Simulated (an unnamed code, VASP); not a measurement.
One calculation of CdSeS3, two programs

INCAR

```
PREC     = Accurate       # precision mode
ENCUT    = 600            # plane-wave cutoff, eV
EDIFF    = 1E-7           # SCF threshold, eV
ISMEAR   = 0              # smearing method
SIGMA    = 0.1            # smearing width, eV
LREAL    = F              # projectors in reciprocal space
LASPH    = T              # aspherical terms in the spheres
NELM     = 60             # most SCF steps
ALGO     = Normal         # electronic algorithm
ISIF     = 3              # what is computed and relaxed
LWAVE    = F              # write WAVECAR
LCHARG   = F              # write CHGCAR
GGA      = PE             # functional
IBRION   = 2              # ionic algorithm
NSW      = 90             # ionic steps
EDIFFG   = -0.04          # ionic threshold
```

KPOINTS

```
regular mesh
0
Gamma
  4 4 4
```

The input POSCAR:

```
CdSeS3
1.0
    5.1573691300      0.0000000000      0.0000000000
    0.0000000000      5.1573691300      0.0000000000
    0.0000000000      0.0000000000      5.1573691300
Cd Se S
1 1 3
Direct
    0.0000000000      0.0000000000      0.0000000000
    0.5000000000      0.5000000000      0.5000000000
    0.5000000000      0.5000000000      0.0000000000
    0.0000000000      0.5000000000      0.5000000000
    0.5000000000      0.0000000000      0.5000000000
```

Input for the unnamed code:

```yaml
crystal:
  lattice:
    - [5.15736913, 0.0, 0.0]
    - [0.0, 5.15736913, 0.0]
    - [0.0, 0.0, 5.15736913]
  atoms:
    - { symbol: Cd, position: [0.0, 0.0, 0.0] }
    - { symbol: Se, position: [0.5, 0.5, 0.5] }
    - { symbol: S, position: [0.5, 0.5, 0.0] }
    - { symbol: S, position: [0.0, 0.5, 0.5] }
    - { symbol: S, position: [0.5, 0.0, 0.5] }
basis:
  ecutwfc: 420
kpoints:
  mp_grid: { grid: [4, 4, 4] }
hamiltonian:
  xc: pbe
scf:
  occupations: { method: gaussian, width: 0.1 }
  lower_state_search: "off"
output:
  forces: true
  stress: true
  eigenvalues: true
relax:
  adjacent_minimum: "off"
  f_tol: 0.04
  max_steps: 70
  cell: { stress_tol: 0.4 }
```

Change from the starting cell: species swapped into the La3AlN type (Pm-3m, No. 221).

Alike in both runs: task relaxation of cell and atoms; functional PBE; k mesh 4 × 4 × 4; occupations gaussian, width 0.1 eV; no spin polarisation.

|  | VASP | unnamed code |
| --- | --- | --- |
| version | VASP 6.6.1 | unnamed code |
| potentials or method | VASP PAW PBE potentials, release 64 (Cd, Se, S) | scalar-relativistic, plane waves, PAW |
| plane-wave cutoff (eV) | 600 | 420 |
| valence electrons in the cell | 36 | 54 |

The unnamed code gave:

```
gap on the k mesh at the Fermi level, each at its own relaxed structure (eV) : none
relaxed volume (Å³/atom)                                                     : 22.60
relaxed cell length with the largest relative difference (Å)                 : 4.834
energy change over the relaxation (meV/atom)                                 : -118
```

Which values does VASP return?

gap on the k mesh at the Fermi level, each at its own relaxed structure (eV): none; relaxed volume (Å³/atom): 22.50; relaxed cell length with the largest relative difference (Å): 4.828; energy change over the relaxation (meV/atom): -119.

A gap of «none» marks a metal or a gap that the smearing closes. The two sets of potentials don't hold the same shells in valence.

Caveats: the volume moved by over 15 % (VASP).

Time and hardware:

- unnamed code: 14 s of wall time on 1 thread of an Arm Neoverse V2, started by `dft run input.yaml --threads 1 --pin off --max-ram 2560MiB --backend cpu --events-out ev --progress --plain --runs-dir out`.

Each run was timed once on a host shared with other jobs, which can slow it. The unnamed code's time covers its whole relaxation, of 5 steps. The unnamed code was a development build. These times show the scale of the cost.
